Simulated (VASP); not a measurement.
All values below come from PBE GGA, VASP's PBE PAW potentials (set 64) (plane waves; VASP).

VASP ran on this input.

### POSCAR
```
Tm
11.044610
  0.1611154108  -0.2706882813   0.0000000000
  0.1611154108   0.2706882813   0.0000000000
  0.0000000000   0.0000000000   0.5000000093
Tm
2
Cartesian
  0.1611154108   0.0902296076   0.1250000023
  0.1611154108  -0.0902296076   0.3750000069
```

File KPOINTS:
```
K-points
0
gamma
12 12 6
```

### INCAR
```
ALGO=Normal
EDIFF=1E-7
ENCUT=480
GGA=PE
ISIF=2
ISMEAR=1
LASPH=.True.
LCHARG=.False.
LMAXMIX=6
LREAL=.False.
LWAVE=.False.
NELM=100
PREC=Accurate
SIGMA=0.1
SYSTEM=Tm
```

POTCAR, in this order: Tm_3 (PBE.64 set). Program: vasp_std.

Output

File OUTCAR:
```
 ion  position               nearest neighbor table
   1  0.333  0.667  0.250-   2 3.41   2 3.41   2 3.43   2 3.43   2 3.43   2 3.43
   2  0.667  0.333  0.750-   1 3.41   1 3.41   1 3.43   1 3.43   1 3.43   1 3.43
  LATTYP: Found a base centered orthorhombic cell.
 ALAT       =     3.5589137540
 B/A-ratio  =     1.6800893224
 C/A-ratio  =     1.5516827560
 Subroutine PRICEL returns:
 Original cell was already a primitive cell.
 Subroutine GETGRP returns: Found  8 space group operations
The static configuration has the point symmetry C_2h.
 The point group associated with its full space group is D_2h.
The dynamic configuration has the point symmetry C_2h.
 Subroutine INISYM returns: Found  8 space group operations
 Subroutine IBZKPT returns following result:
 Found    172 irreducible k-points:

 Following reciprocal coordinates:
            Coordinates               Weight
  0.000000  0.000000  0.000000      1.000000
  0.083333  0.000000  0.000000      4.000000
  0.166667  0.000000  0.000000      4.000000
  0.250000  0.000000  0.000000      4.000000
  0.333333  0.000000  0.000000      4.000000
  0.416667  0.000000  0.000000      4.000000
  0.500000  0.000000  0.000000      2.000000
  0.083333  0.083333  0.000000      2.000000
  0.166667  0.083333  0.000000      4.000000
  0.250000  0.083333  0.000000      4.000000
  0.333333  0.083333  0.000000      4.000000
  0.416667  0.083333  0.000000      4.000000
  0.500000  0.083333  0.000000      4.000000
 -0.416667  0.083333  0.000000      4.000000
 -0.333333  0.083333  0.000000      4.000000
 -0.250000  0.083333  0.000000      4.000000
 -0.166667  0.083333  0.000000      4.000000
 -0.083333  0.083333  0.000000      2.000000
  0.166667  0.166667  0.000000      2.000000
  0.250000  0.166667  0.000000      4.000000
  0.333333  0.166667  0.000000      4.000000
...
```

OSZICAR:
```
       N       E                     dE             d eps       ncg     rms          rms(c)
DAV:   1     0.610258969523E+02    0.61026E+02   -0.81576E+03  4472   0.124E+03
DAV:   2    -0.461955859925E+01   -0.65645E+02   -0.64500E+02  4647   0.381E+02
DAV:   3    -0.880932624380E+01   -0.41898E+01   -0.38509E+01  7467   0.597E+01
DAV:   4    -0.892214435315E+01   -0.11282E+00   -0.10623E+00  7193   0.764E+00
DAV:   5    -0.892357937745E+01   -0.14350E-02   -0.14233E-02  6238   0.723E-01    0.243E+01
DAV:   6    -0.892223076683E+01    0.13486E-02   -0.31177E-02  6918   0.215E+00    0.144E+01
DAV:   7    -0.893729333281E+01   -0.15063E-01   -0.54670E-02  6712   0.277E+00    0.389E-01
DAV:   8    -0.893706381318E+01    0.22952E-03   -0.30498E-03  5787   0.504E-01    0.991E-02
DAV:   9    -0.893707538798E+01   -0.11575E-04   -0.24420E-04  7257   0.166E-01    0.299E-02
DAV:  10    -0.893706876634E+01    0.66216E-05   -0.25129E-05  6286   0.476E-02    0.377E-02
DAV:  11    -0.893706942469E+01   -0.65835E-06   -0.25673E-06  5658   0.156E-02    0.256E-03
DAV:  12    -0.893706967777E+01   -0.25308E-06   -0.19535E-07  3391   0.559E-03    0.769E-04
DAV:  13    -0.893706965420E+01    0.23575E-07   -0.50909E-08  2776   0.457E-03
   1 F= -.89370697E+01 E0= -.89376167E+01  d E =0.164128E-02
```

### OUTCAR
```
------------------------ aborting loop because EDIFF is reached ----------------------------------------
  FORCE on cell =-STRESS in cart. coord.  units (eV):
  Direction    XX          YY          ZZ          XY          YZ          ZX
  --------------------------------------------------------------------------------------
  Total        0.3419996      1.1437571      0.2708936      0.0000000      0.0000000      0.0000000
  in kB        9.3256359     31.1879397      7.3867188      0.0000000      0.0000000      0.0000000
  external PRESSURE =      15.9667648 kB  Pullay stress =       0.0000000 kB
  volume of cell :       58.76
      direct lattice vectors                 reciprocal lattice vectors
     1.779456877 -2.989646499  0.000000000     0.280984612 -0.167243853  0.000000000
     1.779456877  2.989646499  0.000000000     0.280984612  0.167243853  0.000000000
     0.000000000  0.000000000  5.522305102     0.000000000  0.000000000  0.181083801
 POSITION                                       TOTAL-FORCE (eV/Angst)
 -----------------------------------------------------------------------------------
      1.77946      0.99655      1.38058         0.000000      0.032602      0.000000
      1.77946     -0.99655      4.14173         0.000000     -0.032602     -0.000000
 -----------------------------------------------------------------------------------
    total drift:                                0.000000      0.000000      0.000000
  FREE ENERGIE OF THE ION-ELECTRON SYSTEM (eV)
  ---------------------------------------------------
  free  energy   TOTEN  =        -8.9370696542 eV

  energy  without entropy=       -8.9387109337  energy(sigma->0) =       -8.93761675
```
(Selected blocks of OUTCAR.)

The 4f electrons are frozen in the core of the lanthanide potential, so 4f levels, which can set the real gap, and their magnetism are missing.

The compound is Tm in the hcp structure. This cell was strained or had an atom moved on purpose.
